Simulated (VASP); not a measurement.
Set up this calculation in VASP 6.6.1, as the native input.

```yaml
Task: single point
Functional: PBE
Dispersion: D3
Potentials_or_basis: VASP PAW PBE potentials, release 64 (C, S, H)
Cutoff: 400 eV
k_mesh: 1 × 1 × 1
Occupations: gaussian, width 0.01 eV
Spin: no spin polarisation
Further_INCAR_settings: ALGO = Normal; EDIFF = 1e-06; NBANDS = 23; ISYM = 0
```

The structure of C4SH4 lies in POSCAR:

```
H4C4S                                   
1.0
   14.6568420615      0.0000000000      0.0000000000
    0.0000000000     15.1568420615      0.0000000000
    0.0000000000      0.0000000000     15.6568420615
  C               S               H             
     4     1     4
Selective dynamics
Direct
     0.5057938058999980    0.5069026910000005    0.5631214570000012   F   F   F
     0.4586770676254857    0.4510265589835574    0.5049505989263923   T   T   T
     0.4733365633051830    0.4743542444996555    0.4211234438815576   T   T   T
     0.5552553432598213    0.5714943980724055    0.5224175767441773   T   T   T
     0.5442514744483123    0.5640146517398367    0.4136095108973717   T   T   T
     0.5033387435848701    0.4997669342981055    0.6323567003403293   T   T   T
     0.4157047396401132    0.3958463685851026    0.5241017872773449   T   T   T
     0.4463569842203433    0.4437739722744350    0.3636844048469060   T   T   T
     0.5973254357549036    0.6227872390220651    0.5506576808914280   T   T   T
```

These files were run (other wordings do the same):

INCAR

```
ALGO = Normal
EDIFF = 1E-6
ENCUT = 400
GGA = PE
ISIF = 2
ISMEAR = 0
ISYM = 0
IVDW = 11
LASPH = True
LCHARG = False
LREAL = False
LWAVE = False
NBANDS = 23
NELM = 80
PREC = Accurate
SIGMA = 0.01
```

KPOINTS

```
k-points
0
Gamma
  1 1 1
```

Potentials or basis: VASP PAW PBE potentials, release 64 (C, S, H).

The run is started by

```console
$ cat potpaw_PBE.64/C/POTCAR potpaw_PBE.64/S/POTCAR potpaw_PBE.64/H/POTCAR > POTCAR
$ mpirun -np 4 vasp_gam > vasp.out
```

Results of the run:

```json
{
  "Largest force": "0.065 eV/Å",
  "Gap between the frontier levels": "4.49 eV",
  "Dispersion energy per atom": "-0.006 eV"
}
```

Wall time 68 s on 4 MPI ranks on Intel(R) Xeon(R) Platinum 8559C (Emerald Rapids), on a shared host, peak memory 0.64 GiB a rank.
